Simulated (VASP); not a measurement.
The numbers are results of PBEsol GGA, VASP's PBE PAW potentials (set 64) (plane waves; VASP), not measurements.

VASP input:

INCAR:
```
SYSTEM = HfC
PREC = Accurate; ENCUT = 620; LREAL = .FALSE.
LASPH = .TRUE.
EDIFF = 1E-6; NELM = 100; ALGO = Normal
LMAXMIX = 6
ISMEAR = 1; SIGMA = 0.1
GGA = PS
IBRION = 2; NSW = 40; ISIF = 3
EDIFFG = -0.02; PSTRESS = 50
LWAVE = .FALSE.; LCHARG = .FALSE.
```

**KPOINTS**
```
Automatic
0
G
  14 14 14
```

POSCAR:
```
HfC
1
    0.0000000000     2.2878284597     2.2878284597
    2.2878284597    -0.0000000000     2.2878284597
    2.2878284597     2.2878284597     0.0000000000
Hf C
1 1
Direct
  0.0000000000   0.0000000000   0.0000000000
  0.5000000000   0.5000000000   0.5000000000
```

POTCAR, in this order: Hf_pv C (PBE.64 set). Program: vasp_std.

Unless said otherwise, spin-orbit coupling is left out, though it shifts the bands of the heavy elements here.

**Question.** Estimate the energy per atom (σ→0, without the pV term), band gap (on the k-mesh).

**Answer.** 
The energy per atom (σ→0) comes out as -11.095 eV/atom, and the band gap (on the k-mesh) is none (metal, semimetal or under 0.01 eV).

OSZICAR:
```
...
DAV:   7    -0.222039621744E+02    0.65682E-01   -0.55050E-01  2597   0.584E+00    0.239E+01
DAV:   8    -0.221935815621E+02    0.10381E-01   -0.38609E-02  2557   0.195E+00    0.437E+00
DAV:   9    -0.221897617718E+02    0.38198E-02   -0.19225E-02  2563   0.842E-01    0.185E+00
DAV:  10    -0.221894962774E+02    0.26549E-03   -0.10075E-03  2693   0.264E-01    0.214E-01
DAV:  11    -0.221894932318E+02    0.30456E-05   -0.94412E-05  2656   0.783E-02    0.467E-02
DAV:  12    -0.221894913341E+02    0.18978E-05   -0.38914E-06  2621   0.181E-02    0.415E-02
DAV:  13    -0.221894910763E+02    0.25779E-06   -0.20015E-07  1276   0.488E-03
   1 F= -.21442080E+02 E0= -.21442045E+02  d E =-.214421E+02
```

With PSTRESS set, F and E0 in the last line of OSZICAR include the pV term, so they are enthalpies and lie above the energies of the DAV lines.

The compound is HfC in the rock salt structure. It was relaxed first under an external pressure of 5 GPa.
